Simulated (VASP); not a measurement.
Set up this calculation in VASP 6.6.1, as the native input.

```
Task                   : work function
Functional             : PBE
Dispersion             : D3(BJ)
Potentials or basis    : VASP PAW PBE potentials, release 64 (Ge_d, Br)
Cutoff                 : 520 eV
k mesh                 : 7 × 7 × 1
Occupations            : gaussian, width 0.03 eV
Spin                   : no spin polarisation
Dipole correction      : yes
Further INCAR settings : ALGO = Normal; EDIFF = 1e-06
```

The structure of Ge5Br lies in POSCAR:

```
Ge5Br                                   
1.0
    4.0330683600      0.0000000000      0.0000000000
   -2.0165342300      3.4927396400      0.0000000000
    0.0000000000      0.0000000000     32.6751571600
  Ge              Br            
    10     2
Direct
     0.0000000000000000    0.0000000000000000    0.2870601205637286
     0.6666669999999968    0.3333330000000032    0.3112646624051293
     0.6666669999999968    0.3333330000000032    0.3868708136997240
     0.3333330000000032    0.6666669999999968    0.4120383713562151
     0.3333330000000032    0.6666669999999968    0.4874923972295477
     0.0000000000000000    0.0000000000000000    0.5125076027704525
     0.0000000000000000    0.0000000000000000    0.5879646986437832
     0.6666669999999968    0.3333330000000032    0.6131322563002742
     0.6666669999999968    0.3333330000000032    0.6887353375948705
     0.3333330000000032    0.6666669999999968    0.7129398794362714
     0.3333330000000032    0.6666669999999968    0.7842066440740243
     0.0000000000000000    0.0000000000000000    0.2157933559259754
```

The cell was built by a generator and needn't be a form met in nature.

These files were run (other wordings do the same):

INCAR

```
SYSTEM = Ge5Br
ALGO = Normal
DIPOL = 0.5 0.5 0.500
EDIFF = 1E-6
ENCUT = 520
GGA = PE
IDIPOL = 3
ISIF = 2
ISMEAR = 0
IVDW = 12
KPAR = 4
LASPH = .TRUE.
LCHARG = .TRUE.
LDIPOL = .TRUE.
LREAL = .FALSE.
LVACPOTAV = .TRUE.
LVHAR = .TRUE.
LWAVE = .FALSE.
NELM = 80
PREC = Accurate
SIGMA = 0.03
```

KPOINTS

```
k-points
0
G
  7 7 1
  0 0 0
```

Potentials or basis: VASP PAW PBE potentials, release 64 (Ge_d, Br).

Command:

```console
$ cat potpaw_PBE.64/Ge_d/POTCAR potpaw_PBE.64/Br/POTCAR > POTCAR
$ mpirun -np 4 vasp_std > vasp.out
```

It gave:

```
Largest force                          : 0.010 eV/Å
Band gap on the k mesh                 : 0.09 eV, direct
Dispersion energy per atom             : -0.256 eV
Ionisation potential of the upper face : 5.44 eV
```

It took 4.8 min on 4 MPI ranks on Intel(R) Xeon(R) Platinum 8488C (Sapphire Rapids), on a shared host, peak memory 0.61 GiB a rank.
